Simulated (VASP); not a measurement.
Level of theory: PBE GGA, VASP's PBE PAW potentials (set 64) (plane waves; VASP).

Input for VASP

POSCAR:
```
InAs
4.3183860
  0.0000000000   0.7071067755   0.7071067755
  0.7071067755   0.0000000000   0.7071067755
  0.7071067755   0.7071067755   0.0000000000
In As
1 1
Cart
  1.0631364512   1.0605738963   1.0658800255
 -0.0024762879   0.0000862670  -0.0052198622
```

**INCAR**
```
ALGO  =  Normal
EDIFF  =  1E-6
ENCUT  =  300
GGA  =  PE
ISIF  =  2
ISMEAR  =  0
LASPH  =  .TRUE.
LCHARG  =  .FALSE.
LMAXMIX  =  4
LREAL  =  .FALSE.
LWAVE  =  .FALSE.
NELM  =  100
PREC  =  Accurate
SIGMA  =  0.1
SYSTEM  =  InAs
```

**KPOINTS**
```
Automatic mesh
0
Gamma
6 6 6
0 0 0
```

POTCAR, in this order: In_d As (PBE.64 set). Program: vasp_std.

At this cut-off the stress carries a Pulay error, which pulls relaxed volumes low.

### Question
Estimate the energy per atom (σ→0), pressure.

### Answer

```json
{
  "energy per atom (σ→0)": "-3.838 eV/atom",
  "pressure": "2.01 GPa"
}
```

**OSZICAR**
```
...
DAV:   7    -0.767514306220E+01    0.23237E-01   -0.13786E-01  4166   0.340E+00    0.695E-01
DAV:   8    -0.767612980899E+01   -0.98675E-03   -0.13194E-02  3452   0.163E+00    0.220E-01
DAV:   9    -0.767679896639E+01   -0.66916E-03   -0.12543E-03  3537   0.422E-01    0.130E-01
DAV:  10    -0.767693863144E+01   -0.13967E-03   -0.20477E-04  3549   0.196E-01    0.849E-02
DAV:  11    -0.767697678029E+01   -0.38149E-04   -0.16559E-04  3137   0.155E-01    0.772E-02
DAV:  12    -0.767698015751E+01   -0.33772E-05   -0.15937E-05  3128   0.343E-02    0.148E-02
DAV:  13    -0.767698041253E+01   -0.25502E-06   -0.24692E-06  3557   0.108E-02
   1 F= -.76769804E+01 E0= -.76767518E+01  d E =-.457200E-03
```

The structure comes from a computed database's InAs entry; how it stands against other phases isn't given here. The cell was not relaxed at this level, atoms are displaced from their ideal sites.
